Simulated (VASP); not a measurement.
Given:

```
LiZn32Se32
1.0
   11.48253     0.00000     0.00000
    0.00000    11.48253     0.00000
    0.00000     0.00000    11.48253
Zn Se Li
32 32 1
Cartesian
  5.74127   0.00000   0.00000
  8.61190   2.87063   0.00000
  8.61190   0.00000   2.87063
  0.00000   0.00000   0.00000
  2.87063   2.87063   0.00000
  5.74127   5.74127   0.00000
  8.61190   8.61190   0.00000
  2.87063   0.00000   2.87063
  5.71667   2.82703   2.91389
  8.61190   5.74127   2.87063
  5.74127   0.00000   5.74127
  8.61190   2.87063   5.74127
  8.61190   0.00000   8.61190
  0.00000   5.74127   0.00000
  2.87063   8.61190   0.00000
  0.00000   2.87063   2.87063
  2.83917   5.76398   2.88253
  5.74127   8.61190   2.87063
  0.00000   0.00000   5.74127
  2.91085   2.86255   5.74654
  5.73588   5.71336   5.78032
  8.61190   8.61190   5.74127
  2.87063   0.00000   8.61190
  5.74127   2.87063   8.61190
  8.61190   5.74127   8.61190
  0.00000   8.61190   2.87063
  0.00000   5.74127   5.74127
  2.87063   8.61190   5.74127
  0.00000   2.87063   8.61190
  2.87063   5.74127   8.61190
  5.74127   8.61190   8.61190
  0.00000   8.61190   8.61190
  7.17658   1.43532   1.43532
 10.04722   4.30595   1.43532
 10.04722   1.43532   4.30595
  1.43532   1.43532   1.43532
  4.29457   4.28929   1.43666
  7.17658   7.17658   1.43532
 10.04722  10.04722   1.43532
  4.26301   1.38793   4.27076
  7.18130   4.35327   4.34618
 10.04722   7.17658   4.30595
  7.17658   1.43532   7.17658
 10.04722   4.30595   7.17658
 10.04722   1.43532  10.04722
  1.43532   7.17658   1.43532
  4.30595  10.04722   1.43532
  1.44722   4.28219   4.32364
  4.31666   7.19591   4.31004
  7.17658  10.04722   4.30595
  1.43532   1.43532   7.17658
  4.31824   4.35337   7.19335
  7.17658   7.17658   7.17658
 10.04722  10.04722   7.17658
  4.30595   1.43532  10.04722
  7.17658   4.30595  10.04722
 10.04722   7.17658  10.04722
  1.43532  10.04722   4.30595
  1.43532   7.17658   7.17658
  4.30595  10.04722   7.17658
  1.43532   4.30595  10.04722
  4.30595   7.17658  10.04722
  7.17658  10.04722  10.04722
  1.43532  10.04722  10.04722
  4.31835   4.33401   4.31038
```
Cell charge +1.

These are PBE GGA, VASP's PBE PAW potentials (set 64) (plane waves; VASP) values and carry that method's errors. Settings: PREC = Normal, LREAL = Auto, ISYM = 0, NELECT = 576.0, EDIFF = 1E-5, 400 eV cut-off, 1×1×1 Γ-centred mesh, Gaussian smearing of 0.050 eV, potentials Zn Se Li.

The cell is charged, with a uniform compensating background. The supercell is sampled at Γ alone, which is coarse: total energies, pressure and levels can be off, energies of defects by several tenths of an eV.

The ions are relaxed. Predict the relaxed structure.

```
LiZn32Se32
1.0
   11.48253     0.00000     0.00000
    0.00000    11.48253     0.00000
    0.00000     0.00000    11.48253
Zn Se Li
32 32 1
Direct
  0.49882   0.99847   0.99858
  0.75159   0.25116   0.99866
  0.75151   0.99846   0.25120
  0.99957   0.99973   0.99967
  0.24936   0.24935   0.00052
  0.50055   0.50049   0.00063
  0.75022   0.75026   0.99974
  0.24869   0.99975   0.24892
  0.50823   0.24094   0.24231
  0.74959   0.50062   0.24940
  0.50087   0.99987   0.50098
  0.74977   0.24923   0.50090
  0.75024   0.99967   0.75036
  0.99830   0.49878   0.99862
  0.25121   0.75153   0.99845
  0.00025   0.24924   0.24945
  0.24103   0.50874   0.24166
  0.50086   0.74983   0.24925
  0.99843   0.99854   0.49894
  0.24238   0.24130   0.50876
  0.50867   0.50884   0.50929
  0.75179   0.75165   0.49882
  0.25105   0.99843   0.75173
  0.50098   0.24902   0.75019
  0.75165   0.49872   0.75188
  0.99813   0.75150   0.25129
  0.00018   0.50061   0.50087
  0.24910   0.74991   0.50102
  0.99845   0.25110   0.75167
  0.24885   0.50095   0.75020
  0.49875   0.75164   0.75197
  0.99960   0.75033   0.75032
  0.62913   0.12088   0.12105
  0.87497   0.37497   0.12597
  0.87491   0.12567   0.37507
  0.12467   0.12482   0.12479
  0.37494   0.37494   0.12866
  0.62516   0.62509   0.12489
  0.87491   0.87500   0.12489
  0.37479   0.12664   0.37508
  0.62194   0.37516   0.37551
  0.87496   0.62410   0.37507
  0.62512   0.12477   0.62522
  0.87497   0.37494   0.62452
  0.87487   0.12486   0.87505
  0.12053   0.62936   0.12073
  0.37498   0.87491   0.12561
  0.12803   0.37471   0.37547
  0.37499   0.62274   0.37524
  0.62449   0.87494   0.37504
  0.12097   0.12086   0.62930
  0.37515   0.37519   0.62314
  0.62961   0.62968   0.62978
  0.87502   0.87510   0.62523
  0.37494   0.12562   0.87520
  0.62439   0.37495   0.87532
  0.87503   0.62515   0.87514
  0.12536   0.87487   0.37508
  0.12468   0.62518   0.62529
  0.37497   0.87495   0.62466
  0.12553   0.37495   0.87528
  0.37498   0.62423   0.87526
  0.62515   0.87510   0.87517
  0.12479   0.87495   0.87509
  0.37536   0.37690   0.37494
```
Cell charge +1.

How much energy does the relaxation gain?

The energy (σ→0) changes by -7.2 meV/atom, in 12 ionic steps.

The cell is a supercell with a defect, built from ZnSe (zinc blende): Li_i, charge +1. The run is not spin-polarised, so no state with unpaired spins was tried.
